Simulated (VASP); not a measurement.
# YbCu4Au: structure and properties in VASP, part 10 of 12

Wanted: the relaxed cell of YbCu4Au and its properties. Left out of this account: 1 further run (vcrelax: its energy ran away). The start is a computed cell from the Materials Project.

VASP 6.6.1, plane waves and PAW; the level of theory is named at each step.

Still holding for the runs below: This run allows spin, but its moments start at zero, where symmetry between the spins tends to hold them. Its electron count is odd, so without a moment it is a metal by construction. DFT+U on an f shell has many metastable occupations, and no search among them was made. A U on the itinerant d states of such a compound is hard to justify; it moves the bands at the Fermi level.

So far. Step 9 (Bands along the symmetry lines (LDA + U)): At the settings of the relaxation, from a rebuilt basis or a loop that stopped before the stress settled, the cell is under a pressure of 0.4 GPa. Step 10 (Density of states (LDA + U)): The finer mesh and the other smearing move the Fermi level by -0.05 eV from the 6×6×6 run, a small shift, which tests the Fermi level alone. Of the states within 0.3 eV of the Fermi level, the largest shares in the PAW spheres are Cu d 17 %, Cu p 15 % and Yb f 12 %.

## Step 11: Vibrations at Γ (LDA + U)

Level of this step: LDA, DFT+U (Cu d 4 eV, Yb f 5 eV), zero-moment start; plane waves and PAW (Yb, Cu, Au) (VASP).

Zone-centre modes test whether the atoms sit at a minimum within this cell. IBRION = 6 takes the force constants from differences of forces between displaced cells, so the forces must be tight.

Contents of INCAR:

```
SYSTEM = YbCu4Au
PREC = Accurate
ENCUT = 450
EDIFF = 1E-08
NELM = 150
ISMEAR = 1
SIGMA = 0.2
LREAL = .FALSE.
ALGO = Normal
GGA = CA
NBANDS = 51
ISPIN = 2
MAGMOM = -0 -0 -0 -0 -0 0
LDAU = .TRUE.
LDAUTYPE = 2
LDAUL = 3 2 -1
LDAUU = 5 4 0
LDAUJ = 0 0 0
LDAUPRINT = 1
LASPH = .TRUE.
LMAXMIX = 6
AMIX = 0.2
BMIX = 1E-04
AMIX_MAG = 0.8
BMIX_MAG = 1E-04
LORBIT = 11
LWAVE = .FALSE.
LCHARG = .FALSE.
KPAR = 8
IBRION = 6
NFREE = 2
POTIM = 0.015
ISIF = 2
NSW = 1
```

Contents of POSCAR:

```
YbCu4Au
1.0
    0.0000000000      3.4508914945      3.4508914945
    3.4508914945      0.0000000000      3.4508914945
    3.4508914945      3.4508914945      0.0000000000
Yb Cu Au
1 4 1
Direct
    0.0000000000      0.0000000000      0.0000000000
    0.3755519436      0.3755519436      0.3755519436
    0.8733441692      0.3755519436      0.3755519436
    0.3755519436      0.3755519436      0.8733441692
    0.3755519436      0.8733441692      0.3755519436
    0.7500000000      0.7500000000      0.7500000000
```

Contents of KPOINTS:

```
Automatic mesh
0
Gamma
8 8 8
0 0 0
```

PAW data sets: Yb, Cu and Au (PBE family, release 64).

The run is started by

```sh
$ mpirun -np 8 vasp_std
```

Output:

```text
[... set-up lines as in an earlier step ...]
 entering main loop
       N       E                     dE             d eps       ncg     rms          rms(c)
DAV:   1     0.706354022128E+03    0.70635E+03   -0.27734E+04  8851   0.784E+03
DAV:   2     0.147786905132E+03   -0.55857E+03   -0.50968E+03  6968   0.959E+02
DAV:   3    -0.704689968816E+01   -0.15483E+03   -0.14621E+03  6369   0.285E+02
DAV:   4    -0.241936114872E+02   -0.17147E+02   -0.16698E+02  7510   0.114E+02
DAV:   5    -0.277274535597E+02   -0.35338E+01   -0.35193E+01 11400   0.409E+01    0.815E+01
DAV:   6    -0.240993575092E+02    0.36281E+01   -0.18867E+01 10917   0.422E+02    0.453E+01
DAV:   7    -0.264596024498E+02   -0.23602E+01   -0.61823E+01  9199   0.209E+02    0.333E+01
DAV:   8    -0.247457954674E+02    0.17138E+01   -0.37515E+00 10095   0.671E+01    0.207E+01
DAV:   9    -0.234094673165E+02    0.13363E+01   -0.20800E+00  9204   0.192E+02    0.201E+01
DAV:  10    -0.230639024579E+02    0.34556E+00   -0.15662E+00 10864   0.822E+01    0.133E+01
DAV:  11    -0.234670719264E+02   -0.40317E+00   -0.32958E+00  9560   0.539E+01    0.171E+01
DAV:  12    -0.233084325399E+02    0.15864E+00   -0.14589E+01  9967   0.754E+01    0.929E+00
DAV:  13    -0.233005299532E+02    0.79026E-02   -0.19472E-01  9864   0.590E+00    0.891E+00
DAV:  14    -0.231302130940E+02    0.17032E+00   -0.13807E-01  8888   0.284E+01    0.441E+00
DAV:  15    -0.230287663775E+02    0.10145E+00   -0.26034E-01  8718   0.265E+01    0.117E+00
DAV:  16    -0.230370781216E+02   -0.83117E-02   -0.88223E-02  9525   0.174E+00    0.165E+00
DAV:  17    -0.230366769018E+02    0.40122E-03   -0.59752E-03 11208   0.122E+00    0.231E+00
DAV:  18    -0.230425960334E+02   -0.59191E-02   -0.11387E-02  9563   0.398E+00    0.133E+00
DAV:  19    -0.230512648426E+02   -0.86688E-02   -0.81287E-03 10028   0.332E+00    0.141E+00
DAV:  20    -0.230518191932E+02   -0.55435E-03   -0.12917E-03  9885   0.462E-01    0.192E+00
DAV:  21    -0.230449851627E+02    0.68340E-02   -0.33792E-03  8834   0.257E+00    0.126E+00
DAV:  22    -0.230423374271E+02    0.26477E-02   -0.16982E-03 10988   0.136E+00    0.109E+00
DAV:  23    -0.230410085294E+02    0.13289E-02   -0.48253E-04 10640   0.778E-01    0.101E+00
DAV:  24    -0.230379279048E+02    0.30806E-02   -0.30498E-03  9320   0.227E+00    0.580E-01
DAV:  25    -0.230368369443E+02    0.10910E-02   -0.24449E-03 11050   0.151E+00    0.153E-01
DAV:  26    -0.230368570516E+02   -0.20107E-04   -0.29610E-04  9247   0.120E-01    0.163E-01
DAV:  27    -0.230366014930E+02    0.25556E-03   -0.35114E-04  9447   0.722E-01    0.992E-02
DAV:  28    -0.230365396407E+02    0.61852E-04   -0.19775E-04 11072   0.439E-01    0.642E-02
DAV:  29    -0.230365394779E+02    0.16273E-06   -0.27140E-05 11064   0.529E-02    0.407E-02
DAV:  30    -0.230365392368E+02    0.24118E-06   -0.33436E-06 11677   0.128E-02    0.397E-02
[...]
DAV:  34    -0.230365342627E+02   -0.37344E-06   -0.34552E-07  8672   0.174E-02    0.363E-02
DAV:  35    -0.230365345071E+02   -0.24433E-06   -0.13989E-07  6597   0.109E-02    0.332E-02
DAV:  36    -0.230365344767E+02    0.30350E-07   -0.51301E-08  6834   0.264E-03    0.253E-02
DAV:  37    -0.230365341262E+02    0.35048E-06   -0.12135E-07  6329   0.127E-02    0.210E-02
DAV:  38    -0.230365337161E+02    0.41010E-06   -0.32038E-07  9095   0.175E-02    0.110E-02
DAV:  39    -0.230365335770E+02    0.13917E-06   -0.14046E-07  8607   0.849E-03    0.581E-03
DAV:  40    -0.230365336251E+02   -0.48085E-07   -0.21370E-08  4544   0.365E-03    0.531E-03
DAV:  41    -0.230365334623E+02    0.16278E-06   -0.11843E-07  6499   0.136E-02    0.405E-03
DAV:  42    -0.230365334159E+02    0.46331E-07   -0.46724E-08  7130   0.484E-03    0.362E-03
DAV:  43    -0.230365333902E+02    0.25697E-07   -0.22267E-08  4187   0.346E-03    0.273E-03
DAV:  44    -0.230365333350E+02    0.55243E-07   -0.11467E-07  6544   0.116E-02    0.109E-03
DAV:  45    -0.230365333308E+02    0.42401E-08   -0.23930E-08  4632   0.308E-03
   1 F= -.23036533E+02 E0= -.23034731E+02  d E =-.540765E-02  mag=    -0.0000
 Found     3 degrees of freedom:
 Finite differences POTIM= 0.01500 DOF=   3
 bond charge predicted
       N       E                     dE             d eps       ncg     rms          rms(c)
DAV:   1    -0.230213757863E+02    0.15158E-01   -0.20070E+00 26338   0.111E+01    0.479E-01
DAV:   2    -0.230354819584E+02   -0.14106E-01   -0.14572E-01 30624   0.327E+00    0.858E-01
DAV:   3    -0.230360862847E+02   -0.60433E-03   -0.76805E-03 38264   0.681E-01    0.273E-01
DAV:   4    -0.230358932382E+02    0.19305E-03   -0.80491E-04 32184   0.798E-01    0.143E-01
DAV:   5    -0.230358053576E+02    0.87881E-04   -0.20986E-04 37028   0.355E-01    0.127E-01
DAV:   6    -0.230356937205E+02    0.11164E-03   -0.18254E-04 33553   0.237E-01    0.548E-02
DAV:   7    -0.230356864983E+02    0.72222E-05   -0.65961E-05 36696   0.565E-02    0.516E-02
DAV:   8    -0.230356872309E+02   -0.73256E-06   -0.12255E-05 35184   0.291E-02    0.399E-02
DAV:   9    -0.230356877145E+02   -0.48370E-06   -0.64709E-06 36644   0.295E-02    0.279E-02
DAV:  10    -0.230356881489E+02   -0.43432E-06   -0.11813E-06 36684   0.150E-02    0.230E-02
DAV:  11    -0.230356883028E+02   -0.15396E-06   -0.30854E-07 37840   0.461E-03    0.174E-02
DAV:  12    -0.230356882754E+02    0.27405E-07   -0.14471E-07 32054   0.536E-03    0.116E-02
DAV:  13    -0.230356882727E+02    0.27139E-08   -0.22337E-08 18768   0.244E-03
   2 F= -.23035688E+02 E0= -.23033888E+02  d E =-.540008E-02  mag=    -0.0000
[...]
3 F= -.23035688E+02 E0= -.23033888E+02  d E =-.540000E-02  mag=    -0.0000
[...]
4 F= -.23036093E+02 E0= -.23034291E+02  d E =-.540627E-02  mag=     0.0000
[...]
5 F= -.23035605E+02 E0= -.23033810E+02  d E =-.538415E-02  mag=    -0.0000
[...]
6 F= -.23036090E+02 E0= -.23034290E+02  d E =-.539936E-02  mag=     0.0000
 Finite differences progress:
  Degree of freedom:   3/  3
  Displacement:        1/  2
  Total:               5/  6
 bond charge predicted
       N       E                     dE             d eps       ncg     rms          rms(c)
DAV:   1    -0.230198380866E+02    0.16252E-01   -0.34594E+00 19512   0.550E+00    0.539E-01
DAV:   2    -0.230365938313E+02   -0.16756E-01   -0.16963E-01 32712   0.398E+00    0.170E-01
DAV:   3    -0.230365537947E+02    0.40037E-04   -0.38465E-03 27968   0.304E-01    0.141E-01
DAV:   4    -0.230361205472E+02    0.43325E-03   -0.11854E-03 31898   0.250E-01    0.619E-02
DAV:   5    -0.230360998346E+02    0.20713E-04   -0.16289E-04 38056   0.250E-01    0.446E-02
DAV:   6    -0.230360929184E+02    0.69162E-05   -0.34519E-05 35564   0.167E-01    0.229E-02
DAV:   7    -0.230360902795E+02    0.26389E-05   -0.80136E-06 37408   0.676E-02    0.155E-02
DAV:   8    -0.230360900603E+02    0.21914E-06   -0.48407E-06 31896   0.156E-02    0.833E-03
DAV:   9    -0.230360899573E+02    0.10302E-06   -0.94846E-07 36600   0.158E-02    0.824E-03
DAV:  10    -0.230360899363E+02    0.21018E-07   -0.51460E-08 24768   0.201E-03    0.777E-03
DAV:  11    -0.230360899166E+02    0.19678E-07   -0.13694E-08 12092   0.461E-03    0.519E-03
DAV:  12    -0.230360898718E+02    0.44773E-07   -0.14108E-07 35624   0.617E-03    0.112E-03
DAV:  13    -0.230360898716E+02    0.28740E-09   -0.14465E-08 12998   0.139E-03
   7 F= -.23036090E+02 E0= -.23034290E+02  d E =-.539937E-02  mag=     0.0000
 Finite differences progress:
  Degree of freedom:   3/  3
  Displacement:        2/  2
  Total:               6/  6
```

Wall time 6.3 min (8 MPI ranks of Intel Xeon 6975P-C (Granite Rapids), shared host); peak memory 10 GiB.

From OUTCAR (step 11):

```text
   k-points           NKPTS =     29   k-points in BZ     NKDIM =     29   number of bands    NBANDS=     51

   NELECT =      79.0000    total number of electrons

atom =   1  type =  1  l = 3

 onsite density matrix

spin component  1

  0.9808 -0.0000  0.0005 -0.0001  0.0000  0.0000  0.0000
 -0.0000  0.9827  0.0000  0.0000  0.0000 -0.0000 -0.0000
  0.0005  0.0000  0.9805 -0.0000 -0.0000 -0.0000  0.0000
 -0.0001  0.0000 -0.0000  0.9812  0.0000 -0.0000 -0.0000
  0.0000  0.0000 -0.0000  0.0000  0.9805 -0.0000 -0.0005
  0.0000 -0.0000 -0.0000 -0.0000 -0.0000  0.9801 -0.0000
  0.0000 -0.0000  0.0000 -0.0000 -0.0005 -0.0000  0.9808

spin component  2

 occupancies and eigenvectors

  o =  0.9801  v =  0.0000  0.0000  0.0000  0.0000  0.0000  0.0000  0.0000 -0.4365  0.0000  0.5563 -0.0044  0.0000  0.7071  0.0000      0.0000  0.0000  0.0000  0.0000  0.0000  0.0000  0.0000  0.0000  0.0000  0.0000  0.0000  0.0000  0.0000  0.0000
  o =  0.9801  v = -0.4365 -0.0000  0.5563 -0.0044  0.0000  0.7071  0.0000  0.0000  0.0000  0.0000  0.0000  0.0000  0.0000  0.0000      0.0000  0.0000  0.0000  0.0000  0.0000  0.0000  0.0000  0.0000  0.0000  0.0000  0.0000  0.0000  0.0000  0.0000
  o =  0.9801  v =  0.0000  0.0000  0.0000  0.0000  0.0000  0.0000  0.0000  0.0000  0.0000 -0.0000 -0.0000  0.7906 -0.0000  0.6124      0.0000  0.0000  0.0000  0.0000  0.0000  0.0000  0.0000  0.0000  0.0000  0.0000  0.0000  0.0000  0.0000  0.0000
  o =  0.9801  v =  0.0000 -0.0000 -0.0000 -0.0000  0.7906 -0.0000  0.6124  0.0000  0.0000  0.0000  0.0000  0.0000  0.0000  0.0000      0.0000  0.0000  0.0000  0.0000  0.0000  0.0000  0.0000  0.0000  0.0000  0.0000  0.0000  0.0000  0.0000  0.0000
  o =  0.9801  v =  0.0000  0.0000  0.0000  0.0000  0.0000  0.0000  0.0000  0.4291  0.0000 -0.5620  0.0049 -0.0000  0.7071  0.0000      0.0000  0.0000  0.0000  0.0000  0.0000  0.0000  0.0000  0.0000  0.0000  0.0000  0.0000  0.0000  0.0000  0.0000
  o =  0.9801  v =  0.4291  0.0000 -0.5620  0.0049 -0.0000  0.7071  0.0000  0.0000  0.0000  0.0000  0.0000  0.0000  0.0000  0.0000      0.0000  0.0000  0.0000  0.0000  0.0000  0.0000  0.0000  0.0000  0.0000  0.0000  0.0000  0.0000  0.0000  0.0000
  o =  0.9811  v =  0.5563  0.0000  0.4365  0.7071  0.0000  0.0044  0.0000  0.0000  0.0000  0.0000  0.0000  0.0000  0.0000  0.0000      0.0000  0.0000  0.0000  0.0000  0.0000  0.0000  0.0000  0.0000  0.0000  0.0000  0.0000  0.0000  0.0000  0.0000
  o =  0.9811  v =  0.0000  0.0000  0.0000  0.0000  0.0000  0.0000  0.0000  0.5563 -0.0000  0.4365  0.7071  0.0000  0.0044  0.0000      0.0000  0.0000  0.0000  0.0000  0.0000  0.0000  0.0000  0.0000  0.0000  0.0000  0.0000  0.0000  0.0000  0.0000
  o =  0.9812  v =  0.0000  0.0000  0.0000  0.0000  0.0000  0.0000  0.0000 -0.0000  0.0233 -0.0000  0.0000 -0.6122 -0.0000  0.7904      0.0000  0.0000  0.0000  0.0000  0.0000  0.0000  0.0000  0.0000  0.0000  0.0000  0.0000  0.0000  0.0000  0.0000
  o =  0.9812  v = -0.0000  0.0233 -0.0000  0.0000 -0.6122 -0.0000  0.7904  0.0000  0.0000  0.0000  0.0000  0.0000  0.0000  0.0000      0.0000  0.0000  0.0000  0.0000  0.0000  0.0000  0.0000  0.0000  0.0000  0.0000  0.0000  0.0000  0.0000  0.0000
  o =  0.9813  v =  0.0000  0.0000  0.0000  0.0000  0.0000  0.0000  0.0000 -0.5620 -0.0000 -0.4291  0.7071  0.0000 -0.0049 -0.0000      0.0000  0.0000  0.0000  0.0000  0.0000  0.0000  0.0000  0.0000  0.0000  0.0000  0.0000  0.0000  0.0000  0.0000
  o =  0.9813  v = -0.5620 -0.0000 -0.4291  0.7071  0.0000 -0.0049 -0.0000  0.0000  0.0000  0.0000  0.0000  0.0000  0.0000  0.0000      0.0000  0.0000  0.0000  0.0000  0.0000  0.0000  0.0000  0.0000  0.0000  0.0000  0.0000  0.0000  0.0000  0.0000
  o =  0.9827  v =  0.0000 -0.9997 -0.0000 -0.0000 -0.0143  0.0000  0.0184  0.0000  0.0000  0.0000  0.0000  0.0000  0.0000  0.0000      0.0000  0.0000  0.0000  0.0000  0.0000  0.0000  0.0000  0.0000  0.0000  0.0000  0.0000  0.0000  0.0000  0.0000
[...]
2.591978  4.309805  4.309805     0.061038   -0.067160   -0.226606
      4.309805  4.309805  2.591978     0.067545    0.085697   -0.233113
      4.309805  2.591978  4.309805    -0.104950    0.098828   -0.246244
      5.176337  5.176337  5.176337    -0.017983    0.008912   -0.227327

   9 f  =    3.706650 THz    23.289570 2PiTHz  123.640539 cm-1    15.329466 meV
             X         Y         Z           dx          dy          dz
      0.000000  0.000000  0.000000     0.177787    0.796965    0.017179
      2.591978  2.591978  2.591978    -0.134718   -0.251488   -0.104428
      2.591978  4.309805  4.309805     0.031387   -0.215215   -0.068156
      4.309805  4.309805  2.591978    -0.131213   -0.247983    0.094444
      4.309805  2.591978  4.309805     0.027882   -0.211710    0.058171
      5.176337  5.176337  5.176337    -0.049677   -0.222687   -0.004800

  10 f  =    3.160867 THz    19.860311 2PiTHz  105.435165 cm-1    13.072288 meV
             X         Y         Z           dx          dy          dz
      0.000000  0.000000  0.000000    -0.000000   -0.000000   -0.000000
      2.591978  2.591978  2.591978     0.196787   -0.196826    0.000039
      2.591978  4.309805  4.309805    -0.196787    0.298062   -0.494849
      4.309805  4.309805  2.591978     0.298023   -0.298062   -0.000039
      4.309805  2.591978  4.309805    -0.298023    0.196826    0.494849
      5.176337  5.176337  5.176337     0.000000    0.000000    0.000000

  11 f  =    3.160867 THz    19.860311 2PiTHz  105.435165 cm-1    13.072288 meV
             X         Y         Z           dx          dy          dz
      0.000000  0.000000  0.000000     0.000000    0.000000   -0.000000
      2.591978  2.591978  2.591978     0.368014   -0.401644    0.033630
      2.591978  4.309805  4.309805    -0.368014   -0.296594   -0.071420
      4.309805  4.309805  2.591978    -0.330224    0.296594   -0.033630
      4.309805  2.591978  4.309805     0.330224    0.401644    0.071420
      5.176337  5.176337  5.176337    -0.000000   -0.000000    0.000000

  12 f  =    3.160867 THz    19.860311 2PiTHz  105.435165 cm-1    13.072288 meV
             X         Y         Z           dx          dy          dz
      0.000000  0.000000  0.000000    -0.000000    0.000000   -0.000000
      2.591978  2.591978  2.591978    -0.275392   -0.223476    0.498868
      2.591978  4.309805  4.309805     0.275392    0.270539    0.004853
      4.309805  4.309805  2.591978    -0.228329   -0.270539   -0.498868
      4.309805  2.591978  4.309805     0.228329    0.223476   -0.004853
      5.176337  5.176337  5.176337    -0.000000   -0.000000   -0.000000

  13 f  =    2.562065 THz    16.097931 2PiTHz   85.461299 cm-1    10.595846 meV
             X         Y         Z           dx          dy          dz
      0.000000  0.000000  0.000000     0.109748    0.092020   -0.007983
      2.591978  2.591978  2.591978     0.242572    0.211222    0.034379
      2.591978  4.309805  4.309805     0.200510    0.156291   -0.020552
      4.309805  4.309805  2.591978     0.246567    0.215217   -0.066609
      4.309805  2.591978  4.309805     0.196514    0.160287   -0.011678
      5.176337  5.176337  5.176337    -0.609075   -0.510687    0.044305
    [... 42 further lines ...]
      4.309805  4.309805  2.591978    -0.209781   -0.234642    0.054240
      4.309805  2.591978  4.309805    -0.209833   -0.234679    0.054277
      5.176337  5.176337  5.176337    -0.367702   -0.411270    0.095129

 ELASTIC MODULI CONTR FROM IONIC RELAXATION (kBar)
 Direction    XX          YY          ZZ          XY          YZ          ZX
 --------------------------------------------------------------------------------
 XX         -73.8652     36.8108     36.8108      0.0000     -0.0000     -0.0000
 YY          36.8108    -73.8652     36.8108     -0.0000      0.0000      0.0000
 ZZ          36.8108     36.8108    -73.8652      0.0000      0.0000     -0.0000
 XY           0.0000      0.0000     -0.0000    -21.0535      0.0000      0.0000
 YZ          -0.0000     -0.0000      0.0000      0.0000    -21.0535     -0.0000
 ZX          -0.0000      0.0000     -0.0000      0.0000     -0.0000    -21.0535
 --------------------------------------------------------------------------------

 magnetization (x)
# of ion       s       p       d       f       tot
--------------------------------------------------
    1        0.000  -0.000   0.000   0.000  -0.000
    2       -0.000  -0.000  -0.000   0.000  -0.000
    3       -0.000  -0.000  -0.000   0.000  -0.000
    4       -0.000  -0.000  -0.000   0.000  -0.000
    5       -0.000  -0.000  -0.000   0.000  -0.000
    6       -0.000   0.000  -0.000   0.000  -0.000
--------------------------------------------------
tot         -0.000  -0.000   0.000   0.000  -0.000

[... 7 parts as in an earlier step ...]

[... 9 further parts left out ...]
[key lines of the parts left out:]
E-fermi :   6.8865
```

The last energy, forces, stress and levels in OUTCAR belong to the last displaced cell, not to the cell of POSCAR.

Numbers from this step:

* bands: 51
* pressure of the cell: -0.2638 GPa
* largest force of the cell: 0.02836 eV/Å

Modes at Γ, with each element's share of the kinetic energy:

| mode | frequency (cm⁻¹) | symmetry | Yb % | Cu % | Au % |
| --- | --- | --- | --- | --- | --- |
| 1 | -0.2 | acoustic | 28 | 41 | 31 |
| 2 | -0.2 | acoustic | 28 | 41 | 31 |
| 3 | -0.2 | acoustic | 28 | 41 | 31 |
| 4 | 85.5 | T2 | 2 | 35 | 63 |
| 5 | 85.5 | T2 | 2 | 35 | 63 |
| 6 | 85.5 | T2 | 2 | 35 | 63 |
| 7 | 105.4 | T1 | 0 | 100 | 0 |
| 8 | 105.4 | T1 | 0 | 100 | 0 |
| 9 | 105.4 | T1 | 0 | 100 | 0 |
| 10 | 123.6 | T2 | 67 | 28 | 5 |
| 11 | 123.6 | T2 | 67 | 28 | 5 |
| 12 | 123.6 | T2 | 67 | 28 | 5 |
| 13 | 158.3 | E | 0 | 100 | 0 |
| 14 | 158.3 | E | 0 | 100 | 0 |
| 15 | 209.8 | T2 | 3 | 97 | 0 |
| 16 | 209.8 | T2 | 3 | 97 | 0 |
| 17 | 209.8 | T2 | 3 | 97 | 0 |
| 18 | 286.4 | A1 | 0 | 100 | 0 |

Displacements in mode 4 (85.5 cm⁻¹), the largest set to 1:
```
Yb1  0.04 -0.03  0.19
Cu2  0.20 -0.01  0.64
Cu3  0.07 -0.04  0.61
Cu4  0.04 -0.17  0.64
Cu5  0.22 -0.20  0.67
Au6 -0.21  0.16 -1.00
```

Displacements in mode 9 (105.4 cm⁻¹), the largest set to 1:
```
Yb1  0.00  0.00  0.00
Cu2  0.40 -0.40  0.00
Cu3 -0.40  0.60 -1.00
Cu4  0.60 -0.60  0.00
Cu5 -0.60  0.40  1.00
Au6  0.00  0.00  0.00
```

The three acoustic modes lie within 0.2 cm⁻¹ of zero, and all others are real. By the characters of their eigenvectors the optical modes sort into (cm⁻¹) Raman active: T2 85, T2 124, E 158, T2 210, A1 286; infrared active: T2 85, T2 124, T2 210; silent: T1 105.

(Part 10 of 12 ends here.)

[Lines on the potential files, build, host, timing and source positions are cut from VASP's logs without a mark.]

[Logs are printed without paths, hosts, clocks, repeated set-up lines and the standing remarks that a program may print on its own settings, such as how far it seeks lower states.]

[Hosts, paths, dates, database ids (printed as entryN), source tags and the programs' standing remarks are cut or masked in the printed files.]

[A measured line is paired with the nearest computed mode of its activity, which favours agreement.]

[In band tables of VASP the shares of atoms and orbitals are scaled to a sum of 1 inside the atoms' spheres.]
